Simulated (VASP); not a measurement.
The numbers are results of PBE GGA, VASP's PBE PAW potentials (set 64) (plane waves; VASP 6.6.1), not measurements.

VASP ran on this input.

### INCAR
```
SYSTEM  =  Mg2Sn
PREC  =  Accurate; ENCUT  =  400; LREAL  =  .False.
LASPH  =  .True.
EDIFF  =  1E-6; NELM  =  100; ALGO  =  Normal
LMAXMIX  =  4
ISMEAR  =  2; SIGMA  =  0.2
GGA  =  PE
ISIF  =  2
LWAVE  =  .False.; LCHARG  =  .False.
```

POSCAR:
```
Mg2Sn
1
    0.0000000000     3.3800000000     3.3800000000
    3.3800000000     0.0000000000     3.3800000000
    3.3800000000     3.3800000000     0.0000000000
Mg Sn
2 1
Direct
  0.2500000000   0.2500000000   0.2500000000
  0.7500000000   0.7500000000   0.7500000000
  0.0000000000   0.0000000000   0.0000000000
```

### KPOINTS
```
Automatic mesh
0
G
6 6 6
0 0 0
```

POTCAR, in this order: Mg Sn_d (PBE.64 set). Program: vasp_std.

### Question
What will the output report for the number of irreducible k-points (NKPTS), number of bands (NBANDS), largest plane-wave count, number of space-group operations, FFT grid (NGX, NGY, NGZ)?

### Answer

```
Quantity                                       Value
--------------------------------------  ------------
number of irreducible k-points (NKPTS)            16
number of bands (NBANDS)                          13
largest plane-wave count                        1420
number of space-group operations                  48
FFT grid (NGX, NGY, NGZ)                32 × 32 × 32
```

The compound is Mg2Sn in the antifluorite structure. The cell was not relaxed at this level. The run is one of a series of settings (ISMEAR = 2, SIGMA = 0.2 against the base run), some of them coarse on purpose.
